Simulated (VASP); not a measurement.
Output of a VASP run:

File OSZICAR:
```
       N       E                     dE             d eps       ncg     rms          rms(c)
DAV:   1     0.142919007175E+03    0.14292E+03   -0.10614E+04   448   0.155E+03
DAV:   2    -0.742028063462E+00   -0.14366E+03   -0.14017E+03   490   0.369E+02
DAV:   3    -0.106007543965E+02   -0.98587E+01   -0.98381E+01   520   0.964E+01
DAV:   4    -0.108247460347E+02   -0.22399E+00   -0.22374E+00   592   0.153E+01
DAV:   5    -0.108283790300E+02   -0.36330E-02   -0.36327E-02   560   0.192E+00    0.376E+00
DAV:   6    -0.101020757444E+02    0.72630E+00   -0.14755E+00   608   0.845E+00    0.313E+00
DAV:   7    -0.100317278361E+02    0.70348E-01   -0.25196E-01   546   0.298E+00    0.188E+00
DAV:   8    -0.100316335764E+02    0.94260E-04   -0.10605E-02   484   0.125E+00    0.279E-01
DAV:   9    -0.100322083914E+02   -0.57482E-03   -0.22420E-03   592   0.547E-01    0.123E-01
DAV:  10    -0.100323148246E+02   -0.10643E-03   -0.41486E-04   454   0.159E-01    0.436E-02
DAV:  11    -0.100323224018E+02   -0.75772E-05   -0.36858E-05   466   0.870E-02    0.303E-02
DAV:  12    -0.100323242212E+02   -0.18194E-05   -0.10560E-05   514   0.220E-02    0.194E-02
DAV:  13    -0.100323235789E+02    0.64227E-06   -0.99577E-07   368   0.511E-03
   1 F= -.30851757E+01 E0= -.30851757E+01  d E =-.308518E+01
       N       E                     dE             d eps       ncg     rms          rms(c)
DAV:   1    -0.121126350234E+02   -0.20803E+01   -0.72191E+01   550   0.145E+02    0.140E+01
DAV:   2    -0.978007875331E+01    0.23326E+01   -0.35625E+00   544   0.297E+01    0.615E+00
DAV:   3    -0.913808873162E+01    0.64199E+00   -0.12402E+00   550   0.170E+01    0.349E+00
DAV:   4    -0.911259319744E+01    0.25496E-01   -0.45644E-02   454   0.279E+00    0.259E+00
DAV:   5    -0.908510210611E+01    0.27491E-01   -0.49696E-03   596   0.106E+00    0.344E-01
DAV:   6    -0.908482295093E+01    0.27916E-03   -0.62492E-04   528   0.399E-01    0.988E-02
DAV:   7    -0.908478051195E+01    0.42439E-04   -0.51557E-05   526   0.108E-01    0.165E-02
DAV:   8    -0.908478004405E+01    0.46790E-06   -0.13959E-06   376   0.150E-02
   2 F= -.32423227E+01 E0= -.32423227E+01  d E =-.157147E+00
       N       E                     dE             d eps       ncg     rms          rms(c)
DAV:   1    -0.978226391024E+01   -0.69748E+00   -0.87670E+00   550   0.608E+01    0.395E+00
DAV:   2    -0.954841114561E+01    0.23385E+00   -0.32229E-01   544   0.894E+00    0.188E+00
DAV:   3    -0.948081873552E+01    0.67592E-01   -0.12156E-01   550   0.567E+00    0.724E-01
DAV:   4    -0.947654728676E+01    0.42714E-02   -0.46443E-03   448   0.843E-01    0.393E-01
DAV:   5    -0.947539242514E+01    0.11549E-02   -0.18171E-04   554   0.233E-01    0.108E-01
DAV:   6    -0.947537402091E+01    0.18404E-04   -0.29451E-05   522   0.952E-02    0.504E-02
DAV:   7    -0.947537041065E+01    0.36103E-05   -0.84765E-06   472   0.391E-02    0.519E-03
DAV:   8    -0.947537039744E+01    0.13205E-07   -0.18566E-07   224   0.686E-03
   3 F= -.32946149E+01 E0= -.32946149E+01  d E =-.209439E+00
```

**OUTCAR**
```
------------------------ aborting loop because EDIFF is reached ----------------------------------------
  FORCE on cell =-STRESS in cart. coord.  units (eV):
  Direction    XX          YY          ZZ          XY          YZ          ZX
  --------------------------------------------------------------------------------------
  Total        6.1786047      6.1786047      6.1786047      0.0000000      0.0000000      0.0000000
  in kB      199.9304016    199.9304016    199.9304016      0.0000000      0.0000000      0.0000000
  external PRESSURE =      -0.0695984 kB  Pullay stress =     200.0000000 kB
  volume of cell :       49.51
      direct lattice vectors                 reciprocal lattice vectors
    -0.000000000  2.914499949  2.914499949    -0.171556016  0.171556016  0.171556016
     2.914499949  0.000000000  2.914499949     0.171556016 -0.171556016  0.171556016
     2.914499949  2.914499949  0.000000000     0.171556016  0.171556016 -0.171556016
 POSITION                                       TOTAL-FORCE (eV/Angst)
 -----------------------------------------------------------------------------------
      1.45725      1.45725      1.45725        -0.000000     -0.000000     -0.000000
      4.37175      4.37175      4.37175        -0.000000      0.000000      0.000000
      0.00000      0.00000      0.00000         0.000000      0.000000     -0.000000
 -----------------------------------------------------------------------------------
    total drift:                               -0.000000     -0.000000      0.000000
  FREE ENERGIE OF THE ION-ELECTRON SYSTEM (eV)
  ---------------------------------------------------
  free  energy   TOTEN  =        -9.4753703974 eV

  energy  without entropy=       -9.4753703974  energy(sigma->0) =       -9.47537040
  enthalpy is  TOTEN    =        -3.2946148839 eV   P V=        6.1807555136

 reached required accuracy - stopping structural energy minimisation
```
(Selected blocks of OUTCAR.)

**POSCAR**
```
Na2S
1
    0.0000000000     3.0303006010     3.0303006010
    3.0303006010     0.0000000000     3.0303006010
    3.0303006010     3.0303006010     0.0000000000
Na S
2 1
Direct
  0.2500000000   0.2500000000   0.2500000000
  0.7500000000   0.7500000000   0.7500000000
  0.0000000000   0.0000000000   0.0000000000
```

Write an INCAR and KPOINTS that could have produced this output.

Several could match; the one computed here: the input of the run itself, PBEsol GGA, plane waves, VASP's PBE PAW potentials (set 64).

### KPOINTS
```
Automatic mesh
0
G
6 6 6
0 0 0
```

**INCAR**
```
SYSTEM = Na2S
PREC = Accurate
ENCUT = 500
EDIFF = 1E-6
NELM = 100
ALGO = Normal
LREAL = .FALSE.
LASPH = .TRUE.
ISMEAR = 0
SIGMA = 0.05
GGA = PS
LWAVE = .FALSE.
LCHARG = .FALSE.
IBRION = 2
ISIF = 3
NSW = 40
EDIFFG = -0.02
PSTRESS = 200
```

POTCAR, in this order: Na_pv S (PBE.64 set). Program: vasp_std.

Energy and stress use the plane-wave basis of the starting cell.

The compound is Na2S in the antifluorite structure. This run relaxes it under an external pressure of 20 GPa. Symmetry was kept, so distortions that lower it aren't found.
